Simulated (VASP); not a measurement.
Calculation: PBE GGA, VASP's PBE PAW potentials (set 64) (plane waves; VASP 6.6.1).

Input for VASP

KPOINTS:
```
Regular mesh
0
G
14 14 14
```

### INCAR
```
ALGO = Normal
EDIFF = 1E-7
ENCUT = 480
GGA = PE
ISIF = 2
ISMEAR = 1
LASPH = .True.
LCHARG = .False.
LMAXMIX = 4
LREAL = .False.
LWAVE = .False.
NELM = 100
PREC = Accurate
SIGMA = 0.1
SYSTEM = Pd
```

**POSCAR**
```
Pd
1
    0.0000000000     1.9690748086     1.9592294346
    1.9690748086     0.0000000000     1.9592294346
    1.9690748086     1.9690748086     0.0000000000
Pd
1
Direct
  0.0000000000   0.0000000000   0.0000000000
```

POTCAR, in this order: Pd (PBE.64 set). Program: vasp_std.

### Question
What will the output report for the number of irreducible k-points (NKPTS), number of bands (NBANDS), largest plane-wave count, number of space-group operations, FFT grid (NGX, NGY, NGZ)?

### Answer

- number of irreducible k-points (NKPTS): 244
- number of bands (NBANDS): 9
- largest plane-wave count: 376
- number of space-group operations: 16
- FFT grid (NGX, NGY, NGZ): 20 × 20 × 20

The compound is Pd in the fcc structure. This cell was strained or had an atom moved on purpose.
